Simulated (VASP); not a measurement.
# A VASP study of Au (Gold) (LDA): structure first, properties next, part 3 of 5

What structure and properties does LDA give Au (Gold), and how near are they to the measured ones? Left out of this account: 1 further run (phonons: it ended without a result to show). The start is a cell from a database of measured crystal structures.

VASP 6.6.1, plane waves and PAW; the level of theory is named at each step.

Still holding for the runs below: This run has no spin polarisation. Its electron count is odd, so without a moment it is a metal by construction.

So far. Step 3 (Single point with fields (LDA)): In this run the pressure is -0.02 GPa, small enough to go on. Step 4 (Bands along the symmetry lines (LDA)): There is no gap at this level.

The database entry behind the starting cell differs from later determinations by our own check (about 0.15 % short), so it need not match the best structure at ambient conditions.

## Step 5: Total and projected DOS (LDA)

Level of this step: LDA; plane waves and PAW (Au) (VASP).

Here the states are counted by energy and projected on the atoms. The mesh is finer than in the run before.

Contents of INCAR:

```
SYSTEM = Au
PREC = Accurate
ENCUT = 400
EDIFF = 1E-06
NELM = 100
ISMEAR = -5
SIGMA = 0.2
LREAL = .FALSE.
ALGO = Normal
GGA = CA
NBANDS = 16
LASPH = .TRUE.
LORBIT = 11
LWAVE = .FALSE.
LCHARG = .FALSE.
KPAR = 2
NEDOS = 2001
```

Contents of POSCAR:

```
Au
1.0
    0.0000000000      2.0295231611      2.0295231611
    2.0295231611      0.0000000000      2.0295231611
    2.0295231611      2.0295231611      0.0000000000
Au
1
Direct
    0.0000000000      0.0000000000      0.0000000000
```

Contents of KPOINTS:

```
Automatic mesh
0
Gamma
12 12 12
0 0 0
```

Potentials, in the order of the species: Au (LDA family, release 64).

On the command line:

```console
$ mpirun -np 2 vasp_std
```

The log of the run:

```text
[... set-up lines as in an earlier step ...]
 entering main loop
       N       E                     dE             d eps       ncg     rms          rms(c)
DAV:   1     0.437208123246E+02    0.43721E+02   -0.43920E+03  2440   0.484E+02
DAV:   2    -0.409824669351E+01   -0.47819E+02   -0.45137E+02  3112   0.145E+02
DAV:   3    -0.477179725448E+01   -0.67355E+00   -0.67308E+00  2920   0.162E+01
DAV:   4    -0.477410931252E+01   -0.23121E-02   -0.23120E-02  2960   0.106E+00
DAV:   5    -0.477412444503E+01   -0.15133E-04   -0.15133E-04  2928   0.771E-02    0.102E+01
DAV:   6    -0.447206654299E+01    0.30206E+00   -0.69656E-01  3024   0.539E+00    0.626E+00
DAV:   7    -0.444874315324E+01    0.23323E-01   -0.59805E-02  3240   0.157E+00    0.293E+00
DAV:   8    -0.444530912249E+01    0.34340E-02   -0.17919E-03  2680   0.330E-01    0.298E-01
DAV:   9    -0.444530134823E+01    0.77743E-05   -0.12277E-05  3056   0.236E-02    0.202E-02
DAV:  10    -0.444530182997E+01   -0.48174E-06   -0.88835E-07  2680   0.516E-03
   1 F= -.44453018E+01 E0= -.44453018E+01  d E =0.000000E+00
 -----------------------------------------------------------------------------
|                                                                             |
|           W    W    AA    RRRRR   N    N  II  N    N   GGGG   !!!           |
|           W    W   A  A   R    R  NN   N  II  NN   N  G    G  !!!           |
|           W    W  A    A  R    R  N N  N  II  N N  N  G       !!!           |
|           W WW W  AAAAAA  RRRRR   N  N N  II  N  N N  G  GGG   !            |
|           WW  WW  A    A  R   R   N   NN  II  N   NN  G    G                |
|           W    W  A    A  R    R  N    N  II  N    N   GGGG   !!!           |
|                                                                             |
|     Tetrahedron method does not include variations of the Fermi             |
|     occupations, so forces and stress will be inaccurate. We suggest        |
|     using a different smearing scheme ISMEAR = 1 or 2 for metals in         |
|     relaxations.                                                            |
|                                                                             |
 -----------------------------------------------------------------------------
```

The job ended after 3.2 s (2 MPI ranks of Intel Xeon 6975P-C (Granite Rapids), shared host; peak memory 0.23 GiB).

From OUTCAR (step 5):

```text
   k-points           NKPTS =     72   k-points in BZ     NKDIM =     72   number of bands    NBANDS=     16

   NELECT =      11.0000    total number of electrons

 E-fermi :   9.6689

 k-point     1 :       0.0000    0.0000    0.0000
  band No.  band energies     occupation
    ...
      2       4.7958      2.00000
      3       4.7958      2.00000
      4       4.7958      2.00000
      5       6.3870      2.00000
      6       6.3870      2.00000
      7      24.0705      0.00000
      8      28.1354      0.00000
      9      28.1354      0.00000
     10      28.1354      0.00000
     11      33.2270      0.00000
    ...

  Total       -0.1185107     -0.1185107     -0.1185107      0.0000000      0.0000000     -0.0000000
  in kB      -11.3568054    -11.3568054    -11.3568054      0.0000000      0.0000000     -0.0000000
  external PRESSURE =     -11.3568054 kB  Pullay stress =       0.0000000 kB

  FREE ENERGIE OF THE ION-ELECTRON SYSTEM (eV)
  ---------------------------------------------------
  free  energy   TOTEN  =        -4.4453018300 eV

  energy  without entropy=       -4.4453018300  energy(sigma->0) =       -4.44530183

[... 7 parts as in an earlier step ...]

[... 10 further parts left out ...]
```

With tetrahedra the forces and stress of a metal are not exact derivatives of the energy.

This step gave:

```yaml
irreducible_k_points: 72
free_energy_toten: -4.445 eV
fermi_energy: 9.669 eV
pressure: -1.136 GPa
dos_at_the_fermi_level: 0.2797 states/eV/cell
```

The density of states has structure finer than the step of the table below, so its rows give means over 1 eV, whole bins alone (the curve runs from -12.0 to 7.93 eV). Peaks (eV: height): total -6.7: 1.85, -4.5: 3.76, -3.4: 2.21, -2.1: 2.91; Au d -6.6: 1.32, -4.5: 3.20, -3.4: 1.97, -2.1: 2.79; Au p -5.6: 0.0763, -4.5: 0.124, -3.9: 0.0963, 5.1: 0.117; Au s -7.1: 0.222, -4.5: 0.0463, 3.6: 0.137, 5.6: 0.125.

States under -12.0 eV and over 7.9 eV are left out. Table of density of states by energy, zero at the Fermi level; means over each step; values in states/eV/cell:

| energy (eV) | total | Au d | Au p | Au s |
| --- | --- | --- | --- | --- |
| -11 | 0 | 0 | 0 | 0 |
| -10 | 0.0248 | 7.7e-5 | 4.9e-4 | 0.0147 |
| -9 | 0.0992 | 0.00318 | 0.00457 | 0.0541 |
| -8 | 0.243 | 0.0501 | 0.0142 | 0.0994 |
| -7 | 1.29 | 0.796 | 0.0403 | 0.186 |
| -6 | 1.49 | 1.16 | 0.0533 | 0.0418 |
| -5 | 2.30 | 1.91 | 0.0831 | 0.0349 |
| -4 | 1.79 | 1.52 | 0.0685 | 0.0269 |
| -3 | 1.73 | 1.57 | 0.0370 | 0.0174 |
| -2 | 1.57 | 1.48 | 0.0193 | 0.0174 |
| -1 | 0.283 | 0.179 | 0.0337 | 0.0307 |
| 0 | 0.284 | 0.140 | 0.0498 | 0.0406 |
| 1 | 0.289 | 0.114 | 0.0619 | 0.0500 |
| 2 | 0.270 | 0.0869 | 0.0560 | 0.0650 |
| 3 | 0.268 | 0.0697 | 0.0450 | 0.0922 |
| 4 | 0.274 | 0.0690 | 0.0506 | 0.0903 |
| 5 | 0.353 | 0.0708 | 0.0984 | 0.0868 |
| 6 | 0.354 | 0.0603 | 0.0934 | 0.101 |
| 7 | 0.271 | 0.0424 | 0.0796 | 0.0689 |

The finer mesh and the other smearing move the Fermi level by +0.08 eV from the 8×8×8 run, one measure of the sampling error in the zero of the bands above. Of the states within 0.3 eV of the Fermi level, the largest shares in the PAW spheres are Au d 49 %, Au p 18 % and Au s 15 %. The rest lies in smaller channels or between the spheres.

## Step 6: Volume scan with LDA, volume scale 0.94

An equation of state needs energies on both sides of the minimum, all on one mesh and cutoff.

Contents of INCAR:

```
SYSTEM = Au
PREC = Accurate
ENCUT = 400
EDIFF = 1E-06
NELM = 100
ISMEAR = 1
SIGMA = 0.2
LREAL = .FALSE.
ALGO = Normal
GGA = CA
NBANDS = 11
LASPH = .TRUE.
LORBIT = 11
LWAVE = .FALSE.
LCHARG = .FALSE.
KPAR = 2
ISIF = 2
```

Contents of POSCAR:

```
Au
1.0
    0.0000000000      1.9880926959      1.9880926959
    1.9880926959      0.0000000000      1.9880926959
    1.9880926959      1.9880926959      0.0000000000
Au
1
Direct
    0.0000000000      0.0000000000      0.0000000000
```

Contents of KPOINTS:

```
Automatic mesh
0
Gamma
8 8 8
0 0 0
```

On the command line:

```console
$ mpirun -np 2 vasp_std
```

The log of the run:

```text
[... set-up lines as in an earlier step ...]
 entering main loop
       N       E                     dE             d eps       ncg     rms          rms(c)
DAV:   1     0.366462662000E+02    0.36646E+02   -0.48884E+03   694   0.697E+02
DAV:   2    -0.423908355722E+01   -0.40885E+02   -0.38658E+02   716   0.169E+02
DAV:   3    -0.467678785109E+01   -0.43770E+00   -0.43404E+00   745   0.169E+01
DAV:   4    -0.467826325177E+01   -0.14754E-02   -0.14753E-02   698   0.111E+00
DAV:   5    -0.467827382020E+01   -0.10568E-04   -0.10569E-04   740   0.870E-02    0.125E+01
DAV:   6    -0.439224611854E+01    0.28603E+00   -0.75370E-01   665   0.745E+00    0.760E+00
DAV:   7    -0.436487310017E+01    0.27373E-01   -0.80111E-02   713   0.236E+00    0.310E+00
DAV:   8    -0.436124524318E+01    0.36279E-02   -0.25040E-03   677   0.523E-01    0.226E-01
DAV:   9    -0.436124820184E+01   -0.29587E-05   -0.26219E-05   725   0.436E-02    0.192E-02
DAV:  10    -0.436124841197E+01   -0.21013E-06   -0.12234E-06   597   0.788E-03
   1 F= -.43612484E+01 E0= -.43612105E+01  d E =-.113643E-03
```

It took 1.4 s on 2 MPI ranks; peak memory 0.2 GiB; 1.8 s of CPU time.

OUTCAR, selected parts (step 6):

```text
   ENCUT  =  400.0 eV  29.40 Ry    5.42 a.u.   4.58  4.58  4.58*2*pi/ulx,y,z

   NELECT =      11.0000    total number of electrons

 E-fermi :  10.7590

 k-point     1 :       0.0000    0.0000    0.0000
  band No.  band energies     occupation
    ...
      2       5.5561      2.00000
      3       5.5561      2.00000
      4       5.5561      2.00000
      5       7.3306      2.00000
      6       7.3306      2.00000
      7      25.0533      0.00000
      8      29.4818      0.00000
      9      29.4818      0.00000
     10      29.4818      0.00000
     11      34.7785      0.00000

  Total        1.3808585      1.3808585      1.3808585      0.0000000      0.0000000     -0.0000000
  in kB      140.7731643    140.7731643    140.7731643      0.0000000      0.0000000     -0.0000000
  external PRESSURE =     140.7731643 kB  Pullay stress =       0.0000000 kB

 POSITION                                       TOTAL-FORCE (eV/Angst)
 -----------------------------------------------------------------------------------
      0.00000      0.00000      0.00000        -0.000000      0.000000      0.000000
 -----------------------------------------------------------------------------------
    total drift:                               -0.000000     -0.000000     -0.000000

  FREE ENERGIE OF THE ION-ELECTRON SYSTEM (eV)
  ---------------------------------------------------
  free  energy   TOTEN  =        -4.3612484120 eV

  energy  without entropy=       -4.3611347686  energy(sigma->0) =       -4.36121053

[... 4 parts as in an earlier step ...]

[... 12 further parts left out ...]
```

The scan keeps the cell's shape and the fractional positions fixed.

This step gave:

```
bands                : 11
irreducible k-points : 29
free energy (TOTEN)  : -4.361 eV
Fermi energy         : 10.76 eV
pressure             : 14.08 GPa
```

The pressure here is 14.08 GPa.

## Step 7: Volume scan with LDA, volume scale 0.96

INCAR is that of step 6.

Contents of POSCAR:

```
Au
1.0
    0.0000000000      2.0020938100      2.0020938100
    2.0020938100      0.0000000000      2.0020938100
    2.0020938100      2.0020938100      0.0000000000
Au
1
Direct
    0.0000000000      0.0000000000      0.0000000000
```

KPOINTS is that of step 6.

On the command line:

```console
$ mpirun -np 2 vasp_std
```

The log of the run:

```text
[... set-up lines as in an earlier step ...]
 entering main loop
       N       E                     dE             d eps       ncg     rms          rms(c)
DAV:   1     0.336821487932E+02    0.33682E+02   -0.48132E+03   750   0.708E+02
DAV:   2    -0.433101980622E+01   -0.38013E+02   -0.36402E+02   740   0.161E+02
DAV:   3    -0.470258678630E+01   -0.37157E+00   -0.37136E+00   724   0.157E+01
DAV:   4    -0.470377638663E+01   -0.11896E-02   -0.11895E-02   707   0.102E+00
DAV:   5    -0.470378463955E+01   -0.82529E-05   -0.82529E-05   725   0.801E-02    0.118E+01
DAV:   6    -0.441472806141E+01    0.28906E+00   -0.78501E-01   659   0.754E+00    0.715E+00
DAV:   7    -0.438878819139E+01    0.25940E-01   -0.77299E-02   716   0.230E+00    0.304E+00
DAV:   8    -0.438525074078E+01    0.35375E-02   -0.22562E-03   692   0.499E-01    0.236E-01
DAV:   9    -0.438525313341E+01   -0.23926E-05   -0.17120E-05   716   0.347E-02    0.173E-02
DAV:  10    -0.438525341571E+01   -0.28230E-06   -0.10841E-06   602   0.749E-03
   1 F= -.43852534E+01 E0= -.43852642E+01  d E =0.322468E-04
```

Wall time 1.4 s (2 MPI ranks); peak memory 0.2 GiB.

Parts of OUTCAR (step 7):

```text
   ENCUT  =  400.0 eV  29.40 Ry    5.42 a.u.   4.62  4.62  4.62*2*pi/ulx,y,z

   NELECT =      11.0000    total number of electrons

 E-fermi :  10.3504

 k-point     1 :       0.0000    0.0000    0.0000
  band No.  band energies     occupation
    ...
      2       5.2964      2.00000
      3       5.2964      2.00000
      4       5.2964      2.00000
      5       7.0071      2.00000
      6       7.0071      2.00000
      7      24.7152      0.00000
      8      29.0201      0.00000
      9      29.0201      0.00000
     10      29.0201      0.00000
     11      34.2446      0.00000

  Total        0.8767627      0.8767627      0.8767627      0.0000000     -0.0000000     -0.0000000
  in kB       87.5204167     87.5204167     87.5204167      0.0000000     -0.0000000     -0.0000000
  external PRESSURE =      87.5204167 kB  Pullay stress =       0.0000000 kB

 POSITION                                       TOTAL-FORCE (eV/Angst)
 -----------------------------------------------------------------------------------
      0.00000      0.00000      0.00000         0.000000      0.000000      0.000000
 -----------------------------------------------------------------------------------
    total drift:                                0.000000     -0.000000     -0.000000

  FREE ENERGIE OF THE ION-ELECTRON SYSTEM (eV)
  ---------------------------------------------------
  free  energy   TOTEN  =        -4.3852534157 eV

  energy  without entropy=       -4.3852856625  energy(sigma->0) =       -4.38526416

[... 5 parts as in an earlier step ...]

[... 11 further parts left out ...]
```

This step gave:

```
free energy (TOTEN) : -4.385 eV
Fermi energy        : 10.35 eV
pressure            : 8.752 GPa
```

The pressure falls from 14.08 to 8.75 GPa.

The run ends at a pressure of 8.75 GPa.

## Step 8: Volume scan with LDA, volume scale 0.98

INCAR is that of step 7.

Contents of POSCAR:

```
Au
1.0
    0.0000000000      2.0159017899      2.0159017899
    2.0159017899      0.0000000000      2.0159017899
    2.0159017899      2.0159017899      0.0000000000
Au
1
Direct
    0.0000000000      0.0000000000      0.0000000000
```

KPOINTS is that of step 7.

On the command line:

```console
$ mpirun -np 2 vasp_std
```

The log of the run:

```text
[... set-up lines as in an earlier step ...]
 entering main loop
       N       E                     dE             d eps       ncg     rms          rms(c)
DAV:   1     0.363353434106E+02    0.36335E+02   -0.48785E+03   726   0.705E+02
DAV:   2    -0.428548665765E+01   -0.40621E+02   -0.38982E+02   719   0.172E+02
DAV:   3    -0.471727488297E+01   -0.43179E+00   -0.43145E+00   722   0.170E+01
DAV:   4    -0.471865833385E+01   -0.13835E-02   -0.13834E-02   710   0.110E+00
[...]
DAV:   8    -0.439879423508E+01    0.34476E-02   -0.19659E-03   686   0.468E-01    0.239E-01
DAV:   9    -0.439879575124E+01   -0.15162E-05   -0.13377E-05   716   0.301E-02    0.158E-02
DAV:  10    -0.439879608580E+01   -0.33456E-06   -0.10298E-06   604   0.745E-03
   1 F= -.43987961E+01 E0= -.43988073E+01  d E =0.337762E-04
```

The job ended after 1.6 s (2 MPI ranks; peak memory 0.21 GiB).

From OUTCAR (step 8):

```text
  Total        0.4163414      0.4163414      0.4163414     -0.0000000     -0.0000000      0.0000000
  in kB       40.7119681     40.7119681     40.7119681     -0.0000000     -0.0000000      0.0000000
  external PRESSURE =      40.7119681 kB  Pullay stress =       0.0000000 kB

 POSITION                                       TOTAL-FORCE (eV/Angst)
 -----------------------------------------------------------------------------------
      0.00000      0.00000      0.00000        -0.000000     -0.000000     -0.000000
 -----------------------------------------------------------------------------------
    total drift:                                0.000000      0.000000      0.000000

  FREE ENERGIE OF THE ION-ELECTRON SYSTEM (eV)
  ---------------------------------------------------
  free  energy   TOTEN  =        -4.3987960858 eV

  energy  without entropy=       -4.3988298620  energy(sigma->0) =       -4.39880734

[... 1 part as in an earlier step ...]

[... 2 further parts left out ...]
[key lines of the parts left out:]
E-fermi :   9.9593
```

The pressure falls from 8.75 to 4.07 GPa.

The run ends at a pressure of 4.07 GPa.

## Step 9: Volume scan with LDA, volume scale 1

INCAR is that of step 8.

Contents of POSCAR:

```
Au
1.0
    0.0000000000      2.0295231611      2.0295231611
    2.0295231611      0.0000000000      2.0295231611
    2.0295231611      2.0295231611      0.0000000000
Au
1
Direct
    0.0000000000      0.0000000000      0.0000000000
```

KPOINTS is that of step 8.

On the command line:

```console
$ mpirun -np 2 vasp_std
```

The log of the run:

```text
[... set-up lines as in an earlier step ...]
 entering main loop
       N       E                     dE             d eps       ncg     rms          rms(c)
DAV:   1     0.365012787695E+02    0.36501E+02   -0.49007E+03   705   0.707E+02
DAV:   2    -0.425993446389E+01   -0.40761E+02   -0.38757E+02   713   0.168E+02
DAV:   3    -0.472273198622E+01   -0.46280E+00   -0.46245E+00   734   0.168E+01
DAV:   4    -0.472412250581E+01   -0.13905E-02   -0.13905E-02   710   0.110E+00
[...]
DAV:   8    -0.440320424324E+01    0.33640E-02   -0.17071E-03   692   0.438E-01    0.238E-01
DAV:   9    -0.440320515609E+01   -0.91285E-06   -0.10733E-05   719   0.267E-02    0.145E-02
DAV:  10    -0.440320554151E+01   -0.38542E-06   -0.99629E-07   596   0.749E-03
   1 F= -.44032055E+01 E0= -.44031964E+01  d E =-.273906E-04
```

It took 1.4 s on 2 MPI ranks; peak memory 0.22 GiB.

OUTCAR, selected parts (step 9):

```text
  Total       -0.0021203     -0.0021203     -0.0021203      0.0000000      0.0000000      0.0000000
  in kB       -0.2031872     -0.2031872     -0.2031872      0.0000000      0.0000000      0.0000000
  external PRESSURE =      -0.2031872 kB  Pullay stress =       0.0000000 kB

 POSITION                                       TOTAL-FORCE (eV/Angst)
 -----------------------------------------------------------------------------------
      0.00000      0.00000      0.00000        -0.000000     -0.000000      0.000000
 -----------------------------------------------------------------------------------
    total drift:                                0.000000      0.000000      0.000000

  FREE ENERGIE OF THE ION-ELECTRON SYSTEM (eV)
  ---------------------------------------------------
  free  energy   TOTEN  =        -4.4032055415 eV

  energy  without entropy=       -4.4031781509  energy(sigma->0) =       -4.40319641

[... 2 parts as in an earlier step ...]

[... 1 further part left out ...]
[key lines of the parts left out:]
E-fermi :   9.5849
```

The pressure falls from 4.07 to -0.02 GPa.

The run ends at a pressure of -0.02 GPa.

## Step 10: Volume scan with LDA, volume scale 1.02

INCAR is that of step 9.

Contents of POSCAR:

```
Au
1.0
    0.0000000000      2.0429641035      2.0429641035
    2.0429641035      0.0000000000      2.0429641035
    2.0429641035      2.0429641035      0.0000000000
Au
1
Direct
    0.0000000000      0.0000000000      0.0000000000
```

KPOINTS is that of step 9.

On the command line:

```console
$ mpirun -np 2 vasp_std
```

The log of the run:

```text
[... set-up lines as in an earlier step ...]
 entering main loop
       N       E                     dE             d eps       ncg     rms          rms(c)
DAV:   1     0.345147253878E+02    0.34515E+02   -0.49996E+03   734   0.718E+02
DAV:   2    -0.431847515269E+01   -0.38833E+02   -0.36316E+02   734   0.162E+02
DAV:   3    -0.471986412251E+01   -0.40139E+00   -0.40112E+00   739   0.159E+01
DAV:   4    -0.472119015558E+01   -0.13260E-02   -0.13260E-02   698   0.109E+00
DAV:   5    -0.472119966899E+01   -0.95134E-05   -0.95130E-05   737   0.859E-02    0.972E+00
DAV:   6    -0.442442512830E+01    0.29677E+00   -0.87972E-01   668   0.780E+00    0.605E+00
DAV:   7    -0.440285747728E+01    0.21568E-01   -0.64385E-02   713   0.206E+00    0.287E+00
DAV:   8    -0.439957444068E+01    0.32830E-02   -0.14899E-03   686   0.409E-01    0.234E-01
DAV:   9    -0.439957490387E+01   -0.46319E-06   -0.88143E-06   719   0.242E-02
   1 F= -.43995749E+01 E0= -.43995443E+01  d E =-.917611E-04
```

Elapsed: 1.4 s, on 2 MPI ranks; peak memory 0.21 GiB; 1.7 s of CPU time.

From OUTCAR (step 10):

```text
  Total       -0.3870717     -0.3870717     -0.3870717      0.0000000      0.0000000      0.0000000
  in kB      -36.3655161    -36.3655161    -36.3655161      0.0000000      0.0000000      0.0000000
  external PRESSURE =     -36.3655161 kB  Pullay stress =       0.0000000 kB

  FREE ENERGIE OF THE ION-ELECTRON SYSTEM (eV)
  ---------------------------------------------------
  free  energy   TOTEN  =        -4.3995749039 eV

  energy  without entropy=       -4.3994831427  energy(sigma->0) =       -4.39954432

[... 2 parts as in an earlier step ...]

[... 2 further parts left out ...]
[key lines of the parts left out:]
E-fermi :   9.2267
```

The pressure falls from -0.02 to -3.64 GPa.

The run ends at a pressure of -3.64 GPa.

(Part 3 of 5 ends here.)

[Lines on the potential files, build, host, timing and source positions are cut from VASP's logs without a mark.]

[Logs are printed without paths, hosts, clocks, repeated set-up lines and the standing remarks that a program may print on its own settings, such as how far it seeks lower states.]

[Hosts, paths, dates, database ids (printed as entryN), source tags and the programs' standing remarks are cut or masked in the printed files.]

[A measured line is paired with the nearest computed mode of its activity, which favours agreement.]

[In band tables of VASP the shares of atoms and orbitals are scaled to a sum of 1 inside the atoms' spheres.]
